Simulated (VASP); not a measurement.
Level of theory: PBEsol GGA, VASP's PBE PAW potentials (set 64) (plane waves; VASP 6.6.1).

The input files of a VASP run:

### INCAR
```
ENCUT  =  400
ISIF  =  3
IBRION  =  2   # conjugate gradients
SYSTEM  =  BiSb
ISMEAR  =  0   # Gaussian
LMAXMIX  =  4
GGA  =  PS
SIGMA  =  0.05   # width (eV)
NELM  =  100   # most electronic steps
ALGO  =  Normal   # blocked Davidson
NSW  =  60   # most ionic steps
EDIFF  =  1E-6
EDIFFG  =  -0.01   # ionic stop
PREC  =  Accurate
LCHARG  =  .False.
LASPH  =  .True.
LREAL  =  .False.
LWAVE  =  .False.
```

**POSCAR**
```
BiSb
1.0
  2.2164756222   1.2796827798   3.7799244081
 -2.2164756222   1.2796827798   3.7799244081
  0.0000000000  -2.5593655597   3.7799244081
Sb Bi
1 1
Cart
  0.0000000000  -0.0000000001   8.6615375715
  0.0000000000  -0.0000000000   2.6780882357
```

File KPOINTS:
```
Automatic mesh
0
G
7 7 7
```

POTCAR, in this order: Sb Bi_d (PBE.64 set). Program: vasp_std.

The run wrote:

**OSZICAR**
```
       N       E                     dE             d eps       ncg     rms          rms(c)
DAV:   1     0.138019839645E+03    0.13802E+03   -0.88893E+03  1232   0.121E+03
DAV:   2     0.254093156307E+00   -0.13777E+03   -0.13591E+03  1394   0.317E+02
DAV:   3    -0.871428476672E+01   -0.89684E+01   -0.88694E+01  1586   0.929E+01
DAV:   4    -0.892484082724E+01   -0.21056E+00   -0.21053E+00  1498   0.166E+01
DAV:   5    -0.893059759157E+01   -0.57568E-02   -0.57567E-02  1680   0.220E+00    0.207E+00
DAV:   6    -0.889855370546E+01    0.32044E-01   -0.97687E-02  1572   0.262E+00    0.117E+00
DAV:   7    -0.889539313132E+01    0.31606E-02   -0.16223E-02  1412   0.968E-01    0.545E-01
DAV:   8    -0.889485367119E+01    0.53946E-03   -0.22720E-03  1548   0.363E-01    0.367E-02
DAV:   9    -0.889483925029E+01    0.14421E-04   -0.18046E-04  1514   0.887E-02    0.169E-02
DAV:  10    -0.889484178543E+01   -0.25351E-05   -0.19099E-05  1412   0.478E-02    0.371E-03
DAV:  11    -0.889484174241E+01    0.43021E-07   -0.25379E-06  1026   0.101E-02
   1 F= -.88948417E+01 E0= -.88948417E+01  d E =-.889484E+01
       N       E                     dE             d eps       ncg     rms          rms(c)
DAV:   1    -0.889504883811E+01   -0.20705E-03   -0.61954E-03  1526   0.113E+00    0.712E-02
DAV:   2    -0.889489485627E+01    0.15398E-03   -0.32099E-04  1502   0.303E-01    0.335E-02
DAV:   3    -0.889485493877E+01    0.39918E-04   -0.14693E-04  1572   0.196E-01    0.692E-03
DAV:   4    -0.889485555289E+01   -0.61412E-06   -0.80959E-06  1312   0.308E-02
   2 F= -.88948556E+01 E0= -.88948556E+01  d E =-.138105E-04
       N       E                     dE             d eps       ncg     rms          rms(c)
DAV:   1    -0.889650737673E+01   -0.16524E-02   -0.56035E-02  1526   0.339E+00    0.214E-01
DAV:   2    -0.889512344815E+01    0.13839E-02   -0.28896E-03  1508   0.888E-01    0.101E-01
DAV:   3    -0.889476147297E+01    0.36198E-03   -0.13231E-03  1578   0.573E-01    0.208E-02
DAV:   4    -0.889476236284E+01   -0.88987E-06   -0.65699E-05  1316   0.909E-02    0.103E-02
DAV:   5    -0.889476287265E+01   -0.50981E-06   -0.76054E-06  1828   0.467E-02
   3 F= -.88947629E+01 E0= -.88947629E+01  d E =0.788698E-04
       N       E                     dE             d eps       ncg     rms          rms(c)
DAV:   1    -0.889581147851E+01   -0.10491E-02   -0.30880E-02  1526   0.253E+00    0.159E-01
DAV:   2    -0.889505661086E+01    0.75487E-03   -0.15871E-03  1508   0.667E-01    0.748E-02
DAV:   3    -0.889485500774E+01    0.20160E-03   -0.73064E-04  1548   0.429E-01    0.153E-02
DAV:   4    -0.889485329717E+01    0.17106E-05   -0.40575E-05  1322   0.695E-02    0.753E-03
DAV:   5    -0.889485155370E+01    0.17435E-05   -0.40134E-06  1516   0.338E-02    0.210E-03
DAV:   6    -0.889485154311E+01    0.10592E-07   -0.75587E-07   640   0.149E-02
   4 F= -.88948515E+01 E0= -.88948515E+01  d E =-.980070E-05
       N       E                     dE             d eps       ncg     rms          rms(c)
DAV:   1    -0.889487791739E+01   -0.26364E-04   -0.71608E-04  1532   0.384E-01    0.242E-02
DAV:   2    -0.889486047595E+01    0.17441E-04   -0.37044E-05  1508   0.104E-01    0.114E-02
DAV:   3    -0.889485561663E+01    0.48593E-05   -0.17167E-05  1538   0.668E-02    0.236E-03
DAV:   4    -0.889485537279E+01    0.24384E-06   -0.86413E-07   640   0.107E-02
   5 F= -.88948554E+01 E0= -.88948554E+01  d E =-.136304E-04
       N       E                     dE             d eps       ncg     rms          rms(c)
DAV:   1    -0.889486497880E+01   -0.93622E-05   -0.28545E-04  1532   0.242E-01    0.150E-02
DAV:   2    -0.889485828426E+01    0.66945E-05   -0.14243E-05  1472   0.644E-02    0.705E-03
DAV:   3    -0.889485635311E+01    0.19312E-05   -0.65133E-06  1028   0.416E-02    0.147E-03
DAV:   4    -0.889485621022E+01    0.14289E-06   -0.47398E-07   634   0.784E-03
   6 F= -.88948562E+01 E0= -.88948562E+01  d E =-.144678E-04
       N       E                     dE             d eps       ncg     rms          rms(c)
DAV:   1    -0.889485839382E+01   -0.20407E-05   -0.70750E-05  1532   0.120E-01    0.742E-03
DAV:   2    -0.889485679074E+01    0.16031E-05   -0.34364E-06  1016   0.319E-02    0.350E-03
DAV:   3    -0.889485627823E+01    0.51251E-06   -0.15758E-06   634   0.208E-02
   7 F= -.88948563E+01 E0= -.88948563E+01  d E =-.145358E-04
       N       E                     dE             d eps       ncg     rms          rms(c)
DAV:   1    -0.889491860136E+01   -0.61811E-04   -0.26698E-03  1412   0.463E-01    0.355E-02
DAV:   2    -0.889488608456E+01    0.32517E-04   -0.87127E-05  1594   0.137E-01    0.221E-02
DAV:   3    -0.889486781140E+01    0.18273E-04   -0.44645E-05  1862   0.125E-01    0.335E-03
DAV:   4    -0.889486808650E+01   -0.27509E-06   -0.85040E-06  1262   0.363E-02
   8 F= -.88948681E+01 E0= -.88948681E+01  d E =-.118083E-04
```

**OUTCAR**
```
------------------------ aborting loop because EDIFF is reached ----------------------------------------
  FORCE on cell =-STRESS in cart. coord.  units (eV):
  Direction    XX          YY          ZZ          XY          YZ          ZX
  --------------------------------------------------------------------------------------
  Total        0.0112495      0.0112495     -0.0018743     -0.0000000      0.0000000      0.0000000
  in kB        0.2804167      0.2804167     -0.0467196     -0.0000000      0.0000000      0.0000000
  external PRESSURE =       0.1713713 kB  Pullay stress =       0.0000000 kB
  volume of cell :       64.27
      direct lattice vectors                 reciprocal lattice vectors
     2.217144149  1.280068754  3.774516469     0.225515333  0.130201340  0.088311532
    -2.217144149  1.280068754  3.774516469    -0.225515333  0.130201340  0.088311532
    -0.000000000 -2.560137508  3.774516469     0.000000000 -0.260402679  0.088311532
 POSITION                                       TOTAL-FORCE (eV/Angst)
 -----------------------------------------------------------------------------------
     -0.00000     -0.00000      8.64896         0.000000      0.000000     -0.004165
     -0.00000     -0.00000      2.67444        -0.000000     -0.000000      0.004165
 -----------------------------------------------------------------------------------
    total drift:                               -0.000000     -0.000000     -0.001379
  FREE ENERGIE OF THE ION-ELECTRON SYSTEM (eV)
  ---------------------------------------------------
  free  energy   TOTEN  =        -8.8948680865 eV

  energy  without entropy=       -8.8948680865  energy(sigma->0) =       -8.89486809

 reached required accuracy - stopping structural energy minimisation
```
(Selected blocks of OUTCAR.)

### CONTCAR
```
BiSb
   1.00000000000000
     2.2171441490792896    1.2800687539581070    3.7745164690458592
    -2.2171441490792896    1.2800687539581070    3.7745164690458592
    -0.0000000000000000   -2.5601375080161013    3.7745164690458108
  Sb              Bi
     1     1
Direct
     0.7638030835771583    0.7638030835771583    0.7638030835771583
     0.2361839164228390    0.2361839164228390    0.2361839164228390
```

**OUTCAR**
```
 val. band max:        6.4312171908   @ k =   0.1429   0.1429   0.0000

 cond. band min:       6.9248390824   @ k =   0.4286   0.0000   0.0000


 Fermi energy:         6.6413630303

 k-point     1 :       0.0000    0.0000    0.0000
  band No.  band energies     occupation
      1     -16.1107      2.00000
      2     -16.1107      2.00000
      3     -16.0967      2.00000
      4     -16.0961      2.00000
      5     -16.0961      2.00000
      6      -6.2598      2.00000
      7       0.7897      2.00000
      8       5.1057      2.00000
      9       5.2642      2.00000
     10       5.2642      2.00000
     11       9.3384      0.00000
     12       9.7514      0.00000
     13       9.7514      0.00000
     14      12.1030      0.00000

 k-point     2 :       0.1429   -0.0000    0.0000
  band No.  band energies     occupation
      1     -16.1122      2.00000
      2     -16.1108      2.00000
      3     -16.0959      2.00000
      4     -16.0951      2.00000
      5     -16.0951      2.00000
      6      -6.0593      2.00000
      7       0.1481      2.00000
      8       5.1604      2.00000
      9       5.2623      2.00000
     10       5.4609      2.00000
     11       8.8833      0.00000
     12       9.1203      0.00000
     13       9.1920      0.00000
     14      11.5506      0.00000

 k-point     3 :       0.2857   -0.0000   -0.0000
  band No.  band energies     occupation
      1     -16.1157      2.00000
      2     -16.1119      2.00000
      3     -16.0953      2.00000
      4     -16.0917      2.00000
      5     -16.0912      2.00000
      6      -5.4814      2.00000
      7      -1.2166      2.00000
      8       5.2633      2.00000
      9       5.3009      2.00000
     10       5.8127      2.00000
     11       7.7890      0.00000
     12       8.0819      0.00000
     13       8.1780      0.00000
     14      12.1476      0.00000

 k-point     4 :       0.4286    0.0000    0.0000
  band No.  band energies     occupation
...
```

Spin-orbit coupling is left out, though it shifts the bands of the heavy elements here. The band edges printed are only those on the 7 × 7 × 7 mesh, which misses the zone-boundary points L and T, where bismuth has its band edges. The true gap at this level can be much smaller or absent, so the run doesn't show that BiSb is a semiconductor.

The structure comes from a computed database's BiSb entry (R3m); how it stands against other phases isn't given here. This run relaxes it. Symmetry was kept, so distortions that lower it aren't found. The start is the result of an earlier pass.
